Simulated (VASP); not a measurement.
Data:

```xyz
2
Lattice="0.0000 2.2901 2.2901 2.2901 0.0000 2.2901 2.2901 2.2901 0.0000" Properties=species:S:1:pos:R:3 pbc="T T T"
N      0.0000     0.0000     0.0000
Zr     2.2901     2.2901     2.2901
```

The numbers are results of r2SCAN+rVV10, VASP's PBE PAW potentials (set 64) (plane waves; VASP 6.6.1), not measurements. Run with 520 eV cut-off, 12×12×12 Γ-centred mesh, first-order Methfessel-Paxton smearing of 0.10 eV, potentials N Zr_sv.

Question: Predict the energy per atom (σ→0), band gap (on the k-mesh) with the smallest direct gap where there is one.

Answer: 
```
Property                                                     Value
------------------------  ----------------------------------------
band gap (on the k-mesh)  none (metal, semimetal or under 0.01 eV)
energy per atom (σ→0)                              -17.790 eV/atom
```

Only differences to runs with the same potentials and settings are physical.

The structure comes from a measured ZrN entry (Fm-3m) of the Crystallography Open Database, whose conditions weren't checked. It was relaxed first. The start is the result of an earlier pass. The electron count is odd and the run is not spin-polarised, which forces a metal.
